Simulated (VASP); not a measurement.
# ZnGaPO with SCAN + D3(BJ): from relaxation to properties, part 2 of 4

What structure does ZnGaPO take at this level, and what are its properties? The cell is invented: it takes the structure of a Materials Project entry for ZnGaPS (space group 160 there), with some of its atoms replaced by other elements, volume scaled by an estimate. It may not be a known or stable phase. The atoms of the start are displaced at random from the sites of a R3m cell.

VASP 6.6.1; SCAN with D3(BJ); plane waves and PAW (Ga_d, Zn, P, O); invented cell.

So far. Step 2 (Rough relaxation of the start cell): It ends with a largest force of 0.031 eV/Å and a pressure of 0.08 GPa.

## (3) Relaxing cell and atoms (SCAN + D3(BJ))

Properties are meant for the cell that this level of theory prefers, so cell and atoms are relaxed first (ISIF = 3) until forces and stress are small; EDIFFG sets the threshold.

INCAR

```
SYSTEM = ZnGaPO
PREC = Accurate
ENCUT = 520
EDIFF = 1E-06
NELM = 100
ISMEAR = -1
SIGMA = 0.05
LREAL = .FALSE.
ALGO = Normal
METAGGA = SCAN
IVDW = 12
LASPH = .TRUE.
NBANDS = 24
LORBIT = 11
LWAVE = .FALSE.
LCHARG = .FALSE.
KPAR = 2
IBRION = 2
NSW = 60
ISIF = 3
EDIFFG = -0.01
```

POSCAR

```
ZnGaPO
1.0
    3.1271282700     -1.8044690000      0.0000000000
    3.1271282700      1.8044690000      0.0000000000
   -2.0856166400      0.0000000000      5.6838560700
Ga Zn P O
1 1 1 1
Direct
    0.5078637770      0.5078637770      0.5324338990
    0.9901054800      0.9901054800      0.9750808890
    0.1239272450      0.1239272450      0.3805671440
    0.6200203640      0.6200203640      0.8685430670
```

KPOINTS

```
Automatic mesh
0
Gamma
9 9 5
0 0 0
```

PAW data sets: Ga_d, Zn, P and O (PBE family, release 64).

The cell reached was symmetrised within 0.01 Å before this step, which raises the operations from 1 to 2, which the run then keeps.

On the command line:

```console
$ mpirun -np 2 vasp_std
```

Log:

```text
[banner, memory and clock lines left out]
running    2 mpi-ranks, on    1 nodes
 distrk:  each k-point on    1 cores,    2 groups
 distr:  one band on    1 cores,    1 groups

 POSCAR found type information on POSCAR GaZnP O
 POSCAR found :  4 types and       4 ions
 [... a notice as in an earlier step ...]

 LDA part: xc-table for (None), standard interpolation
 POSCAR, INCAR and KPOINTS ok, starting setup
 FFT: planning ... GRIDC
 FFT: planning ... GRID_SOFT
 FFT: planning ... GRID
 WAVECAR not read
 entering main loop
       N       E                     dE             d eps       ncg     rms          rms(c)
DAV:   1     0.236203307167E+03    0.23620E+03   -0.18358E+04  5584   0.230E+03
DAV:   2    -0.249338840292E+02   -0.26114E+03   -0.25044E+03  6096   0.476E+02
DAV:   3    -0.567523200154E+02   -0.31818E+02   -0.31551E+02  6640   0.143E+02
DAV:   4    -0.576015788791E+02   -0.84926E+00   -0.84847E+00  6712   0.258E+01
DAV:   5    -0.576162783446E+02   -0.14699E-01   -0.14698E-01  6760   0.295E+00    0.919E+00
DAV:   6    -0.497514407164E+02    0.78648E+01   -0.50609E+00  9360   0.603E+01    0.608E+00
DAV:   7    -0.498890526705E+02   -0.13761E+00   -0.22258E+00  6288   0.129E+01    0.371E+00
DAV:   8    -0.499301508283E+02   -0.41098E-01   -0.43145E-01  9320   0.699E+00    0.167E+00
DAV:   9    -0.499161399915E+02    0.14011E-01   -0.13804E-01  7528   0.366E+00    0.469E-01
DAV:  10    -0.499175820212E+02   -0.14420E-02   -0.42547E-02  7200   0.213E+00    0.355E-01
DAV:  11    -0.499162644566E+02    0.13176E-02   -0.11049E-02  8240   0.111E+00    0.939E-02
DAV:  12    -0.499162263678E+02    0.38089E-04   -0.11189E-03  5760   0.307E-01    0.399E-02
DAV:  13    -0.499164270817E+02   -0.20071E-03   -0.14754E-04  6656   0.122E-01    0.117E-02
DAV:  14    -0.499164294649E+02   -0.23832E-05   -0.12386E-05  6712   0.296E-02    0.947E-03
DAV:  15    -0.499164416767E+02   -0.12212E-04   -0.84497E-07  4168   0.114E-02    0.489E-03
DAV:  16    -0.499164381549E+02    0.35217E-05   -0.12255E-06  3672   0.117E-02    0.172E-03
DAV:  17    -0.499164390974E+02   -0.94250E-06   -0.51706E-07  2952   0.555E-03
   1 F= -.50261724E+02 E0= -.50260756E+02  d E =-.502617E+02
 curvature:   0.00 expect dE= 0.000E+00 dE for cont linesearch  0.000E+00
 trial: gam= 0.00000 g(F)=  0.267E-03 g(S)=  0.243E-04 ort = 0.000E+00 (trialstep = 0.100E+01)
 search vector abs. value=  0.291E-03
 bond charge predicted
       N       E                     dE             d eps       ncg     rms          rms(c)
DAV:   1    -0.499164287065E+02    0.94484E-05   -0.70118E-02  5528   0.194E+00    0.856E-02
DAV:   2    -0.499165543812E+02   -0.12567E-03   -0.26122E-03  6640   0.439E-01    0.406E-02
DAV:   3    -0.499165491549E+02    0.52263E-05   -0.71625E-05  7304   0.930E-02    0.231E-02
DAV:   4    -0.499165587313E+02   -0.95764E-05   -0.21585E-05  7416   0.635E-02    0.464E-03
DAV:   5    -0.499165607216E+02   -0.19903E-05   -0.90536E-06  5792   0.278E-02    0.253E-03
DAV:   6    -0.499165604554E+02    0.26622E-06   -0.35023E-07  2936   0.614E-03
   2 F= -.50261958E+02 E0= -.50261008E+02  d E =-.234549E-03
[... from here on, the cycles between the ionic steps are left out ...]
   3 F= -.50261959E+02 E0= -.50261009E+02  d E =-.234964E-03
   4 F= -.50262183E+02 E0= -.50261237E+02  d E =-.224642E-03
   5 F= -.50262245E+02 E0= -.50261311E+02  d E =-.286144E-03
   6 F= -.50262363E+02 E0= -.50261422E+02  d E =-.404404E-03
   7 F= -.50262336E+02 E0= -.50261380E+02  d E =0.268131E-04
   8 F= -.50262375E+02 E0= -.50261423E+02  d E =-.119271E-04
   9 F= -.50262327E+02 E0= -.50261368E+02  d E =0.482933E-04
  10 F= -.50262350E+02 E0= -.50261394E+02  d E =0.252953E-04
 curvature:  -0.33 expect dE=-0.438E-05 dE for cont linesearch -0.481E-08
 trial: gam= 0.26276 g(F)=  0.913E-05 g(S)=  0.417E-05 ort = 0.821E-06 (trialstep = 0.919E+00)
 search vector abs. value=  0.169E-04
 bond charge predicted
       N       E                     dE             d eps       ncg     rms          rms(c)
DAV:   1    -0.499166776327E+02    0.25850E-04   -0.31028E-03  5528   0.406E-01    0.211E-02
DAV:   2    -0.499166867170E+02   -0.90843E-05   -0.12009E-04  6696   0.117E-01    0.988E-03
DAV:   3    -0.499166862256E+02    0.49147E-06   -0.49927E-06  6176   0.211E-02
  11 F= -.50262364E+02 E0= -.50261406E+02  d E =-.145869E-04
 trial-energy change:   -0.000015  1 .order   -0.000007   -0.000012   -0.000001
 step:   0.9310(harm=  0.9825)  dis= 0.00024  next Energy=   -50.262364 (dE=-0.146E-04)
 reached required accuracy - stopping structural energy minimisation
```

The job ended after 19 min (2 MPI ranks of Intel Xeon Platinum 8488C (Sapphire Rapids), shared host; peak memory 0.73 GiB).

From OUTCAR (step 3):

```text
  LATTYP: Found a base centered monoclinic cell.
 ALAT       =     6.2542565400
 B/A-ratio  =     0.5770370910
 C/A-ratio  =     0.9680481133
 COS(beta)  =    -0.3444782839

 Subroutine GETGRP returns: Found  2 space group operations
 (whereof  2 operations were pure point group operations)

The static configuration has the point symmetry C_1h.

 Found    115 irreducible k-points:

   k-points           NKPTS =    115   k-points in BZ     NKDIM =    115   number of bands    NBANDS=     24

   dimension x,y,z NGX =    28 NGY =   28 NGZ =   48
   dimension x,y,z NGXF=    56 NGYF=   56 NGZF=   96

   ENCUT  =  520.0 eV  38.22 Ry    6.18 a.u.   6.71  6.71 11.26*2*pi/ulx,y,z

   NELECT =      36.0000    total number of electrons

 Edisp (eV)   -0.34565

 E-fermi :   3.9646

 k-point     1 :       0.0000    0.0000    0.0000
  band No.  band energies     occupation
    ...
     15       0.7497      2.00000
     16       2.1836      2.00000
     17       3.4107      1.99997
     18       3.9449      1.19434
     19       3.9602      1.04359
     20       7.9306      0.00000
     21       9.3158      0.00000
     22       9.3236      0.00000
     23      11.9767      0.00000
     24      12.0258      0.00000

 k-point     2 :       0.1111    0.0000   -0.0000
  band No.  band energies     occupation
    ...
     15       0.6532      2.00000
     16       2.0761      2.00000
     17       2.7705      2.00000
     18       3.6383      1.99708
     19       4.0191      0.50318
     20       8.4429      0.00000
     21       9.5159      0.00000
     22       9.8673      0.00000
     23      10.7836      0.00000
     24      12.0290      0.00000

 Edisp (eV)   -0.34568

  Total       0.00517    -0.01721     0.01990     0.00000     0.00000     0.00621
  in kB       0.12928    -0.43041     0.49763     0.00000     0.00000     0.15526
  external pressure =        0.07 kB  Pullay stress =        0.00 kB

  energy-cutoff  :      520.00
  volume of cell :       64.07
      direct lattice vectors                 reciprocal lattice vectors
     3.124652020 -1.806131569  0.001947728     0.159981264 -0.276834760  0.058642871
     3.124652020  1.806131569  0.001947728     0.159981264  0.276834760  0.058642871
    -2.080417183  0.000000000  5.675502698    -0.000109805  0.000000000  0.176155596

 POSITION                                       TOTAL-FORCE (eV/Angst)
 -----------------------------------------------------------------------------------
      2.06449      0.00000      3.02307        -0.001328      0.000000     -0.002662
      4.16509      0.00000      5.53332         0.001063      0.000000      0.002329
     -0.02032      0.00000      2.16081        -0.000413      0.000000     -0.002947
      2.06622      0.00000      4.93677         0.000677      0.000000      0.003280
 -----------------------------------------------------------------------------------
    total drift:                                0.047743      0.000000     -0.094892

  FREE ENERGIE OF THE ION-ELECTRON SYSTEM (eV)
  ---------------------------------------------------
  free  energy   TOTEN  =       -50.2623644432 eV

  energy  without entropy=      -50.2604479189  energy(sigma->0) =      -50.26140618

 total charge
# of ion       s       p       d       tot
------------------------------------------
    1        0.834   0.942  10.099  11.876
    2        0.458   0.358   9.832  10.648
    3        1.008   1.618   0.000   2.627
    4        1.570   3.404   0.000   4.973
--------------------------------------------------
tot          3.870   6.322  19.931  30.124

[... 1 part as in an earlier step ...]

[... 7 further parts left out ...]
```

The run keeps the 2 symmetry operations of its start, so it cannot find a distortion of lower symmetry.

The steps of the relaxation:

| step | energy less that of the first step (eV) | largest force (eV/Å) | pressure (GPa) | volume (Å³) |
| --- | --- | --- | --- | --- |
| 1 | 0.0000 | 0.0575 | -0.02 | 64.15 |
| 2 | -0.0002 | 0.0378 | -0.04 | 64.12 |
| 3 | -0.0002 | 0.0378 | -0.06 | 64.12 |
| 4 | -0.0005 | 0.0509 | 0.01 | 64.07 |
| 5 | -0.0005 | 0.0473 | 0.19 | 63.90 |
| 6 | -0.0006 | 0.0282 | 0.08 | 64.00 |
| 7 | -0.0006 | 0.0183 | -0.01 | 64.05 |
| 8 | -0.0007 | 0.0123 | 0.07 | 64.04 |
| 9 | -0.0006 | 0.0101 | -0.08 | 64.10 |
| 10 | -0.0006 | 0.0111 | -0.03 | 64.08 |
| 11 | -0.0006 | 0.0033 | 0.01 | 64.07 |

| cell as run | before | after | change |
| --- | --- | --- | --- |
| a (Å) | 3.610 | 3.609 | -0.0 % |
| b (Å) | 3.610 | 3.609 | -0.0 % |
| c (Å) | 6.054 | 6.045 | -0.2 % |
| α (°) | 107.36 | 107.31 | -0.1 % |
| β (°) | 107.36 | 107.31 | -0.1 % |
| γ (°) | 59.97 | 60.06 | +0.1 % |
| volume (Å³/atom) | 16.04 | 16.02 | -0.1 % |

Final coordinates:

```
Ga Zn P O
1.0
     3.12465   -1.80613    0.00195
     3.12465    1.80613    0.00195
    -2.08042    0.00000    5.67550
Ga Zn P O
1 1 1 1
Direct
  0.50756 0.50756 0.53230
  0.99083 0.99083 0.97427
  0.12346 0.12346 0.38064
  0.62006 0.62006 0.86941
```

Numbers from this step:

| Item | Value |
| --- | --- |
| irreducible k-points | 115 |
| symmetry operations | 2 |
| free energy (TOTEN) | -50.2624 eV |
| energy at zero smearing | -50.2614 eV |
| Fermi energy | 3.965 eV |
| pressure | 0.00655 GPa |
| SCF cycles over all ionic steps | 80 |

It ends with a largest force of 0.003 eV/Å and a pressure of 0.01 GPa.

(Continued in part 3 of 4.)

[Lines on the potential files, build, host, timing and source positions are cut from VASP's logs without a mark.]

[Logs are printed without paths, hosts, clocks, repeated set-up lines and the standing remarks that a program may print on its own settings, such as how far it seeks lower states.]

[Hosts, paths, dates, database ids (printed as entryN), source tags and the programs' standing remarks are cut or masked in the printed files.]

[A measured line is paired with the nearest computed mode of its activity, which favours agreement.]

[In band tables of VASP the shares of atoms and orbitals are scaled to a sum of 1 inside the atoms' spheres.]
